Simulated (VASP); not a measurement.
Level of theory: vdW-DF2, VASP's PBE PAW potentials (set 64) (plane waves; VASP).

Input for VASP

POSCAR:
```
NiO
1
    4.1176733789     2.0566918651     2.0566918651
    2.0566918651     4.1176733789     2.0566918651
    2.0566918651     2.0566918651     4.1176733789
Ni O
2 2
Direct
  0.0000000000   0.0000000000   0.0000000000
  0.5000000000   0.5000000000   0.5000000000
  0.2500000000   0.2500000000   0.2500000000
  0.7500000000   0.7500000000   0.7500000000
```

KPOINTS:
```
kpoints
0
Gamma
  8 8 8
```

INCAR:
```
LREAL = .FALSE.   # projection in real space or not
ALGO = Normal
SIGMA = 0.05
LCHARG = .FALSE.
GGA = ML
IBRION = 2
MAGMOM = 2.0 -2.0 0.0 0.0
ISPIN = 2   # spin-polarised
NELM = 100
ISMEAR = 0   # Gaussian
NSW = 60   # most ionic steps
LUSE_VDW = .TRUE.
EDIFFG = -0.02   # ionic stop
AGGAC = 0.0
LASPH = .TRUE.
LWAVE = .FALSE.
LMAXMIX = 4
LORBIT = 10
ZAB_VDW = -1.8867
ENCUT = 520   # plane-wave cut-off (eV)
ISIF = 3   # ions, shape and volume
SYSTEM = NiO
EDIFF = 1E-6   # SCF stop (eV)
PREC = Accurate
```

POTCAR, in this order: Ni O (PBE.64 set). Program: vasp_std.

Energy and stress use the plane-wave basis of the starting cell.

Question: Predict the energy per atom (σ→0), cell moment, volume per atom.

Answer: 
energy per atom (σ→0): -3.545 eV/atom
cell moment: 0.00 μB
volume per atom: 9.86 Å³/atom

**OSZICAR**
```
...
DAV:   6    -0.141793289133E+02    0.65897E-02   -0.19426E-02  6672   0.308E+00    0.308E-01
DAV:   7    -0.141789926062E+02    0.33631E-03   -0.66878E-03  7600   0.754E-01    0.128E-01
DAV:   8    -0.141790409343E+02   -0.48328E-04   -0.34684E-04  6112   0.361E-01    0.419E-02
DAV:   9    -0.141790390192E+02    0.19151E-05   -0.50173E-05  6184   0.103E-01    0.148E-02
DAV:  10    -0.141790356846E+02    0.33346E-05   -0.10714E-05  6656   0.393E-02    0.503E-03
DAV:  11    -0.141790346569E+02    0.10277E-05   -0.61886E-07  2824   0.896E-03    0.146E-03
DAV:  12    -0.141790351685E+02   -0.51163E-06   -0.12139E-07  2744   0.483E-03
   3 F= -.14179035E+02 E0= -.14179035E+02  d E =-.337357E+00  mag=     0.0000
```

The compound is NiO in the rock salt, AFM-II order structure. This run relaxes it. Symmetry was kept, so distortions that lower it aren't found. The starting cell isn't relaxed at this level: it is under a pressure of about 27 GPa, and the cell expands.
